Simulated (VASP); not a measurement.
Crystal: Al3InN4.

```
CELL_PARAMETERS angstrom
0.00000 3.86447 3.86447
3.86447 0.00000 3.86447
3.86447 3.86447 0.00000
ATOMIC_POSITIONS crystal
Al 0.00000 0.00000 0.00000
Al 0.25000 0.25000 0.25000
Al 0.75000 0.75000 0.75000
In 0.50000 0.50000 0.50000
N 0.10465 0.68604 0.10465
N 0.10465 0.10465 0.10465
N 0.68604 0.10465 0.10465
N 0.10465 0.10465 0.68604
```

The cell was built by a generator and needn't be a form met in nature.

```yaml
Program: VASP 6.6.1
Task: relaxation of cell and atoms
Functional: PBE
Potentials_or_basis: VASP PAW PBE potentials, release 64 (Al, In_d, N)
Cutoff: 520 eV
k_mesh: 3 × 3 × 3
Occupations: gaussian, width 0.15 eV
Spin: no spin polarisation
```

At the start: pressure 60.3 GPa; volume 14.43 Å³/atom.

Question: Where does the relaxation end?

Answer: Over 11 steps the energy falls by 1885.0 meV/atom and the volume is 18.16 Å³/atom (+25.9 %); space group F-43m (No. 216, to 0.05 Å).

Step by step:
```tsv
step	energy change (eV)	largest force (eV/Å)	pressure (GPa)	volume (Å³)
1	0.0000	26.1070	60.34	115.43
2	210.0968	196.5687	147.05	232.08
3	-3.8731	19.3974	22.71	147.56
4	-10.6593	11.3636	16.08	136.40
5	-13.7965	3.7181	16.48	125.38
6	-13.8836	2.0917	18.24	123.38
7	-14.9051	1.0155	-4.35	152.96
8	-15.0690	0.4635	0.59	143.73
9	-15.0687	0.4964	0.42	144.15
10	-15.0756	0.2010	-0.70	145.98
11	-15.0799	0.0638	-0.39	145.26
```

Final structure:
```xyz
8
Lattice="0.0000 4.1723 4.1723 4.1723 0.0000 4.1723 4.1723 4.1723 0.0000" Properties=species:S:1:pos:R:3 pbc="T T T"
Al    0.0000    0.0000    0.0000
Al    2.0862    2.0862    2.0862
Al    6.2585    6.2585    6.2585
In    4.1723    4.1723    4.1723
N     3.1303    1.0420    3.1303
N     1.0420    1.0420    1.0420
N     1.0420    3.1303    3.1303
N     3.1303    3.1303    1.0420
```

Caveat: the k mesh is coarse (spacing up to 0.47 Å⁻¹), so the values aren't converged; the volume moved by over 15 % at a fixed basis, so the end points are rough.

Timing: the PBE cell relaxation behind this (8 atoms in its input) needed 2 min of wall time on one MPI rank of Intel Xeon Platinum 8559C (Emerald Rapids). Launch command: `mpirun -np 1 vasp_std > vasp.out`. The host was shared with other jobs, which can slow a run.
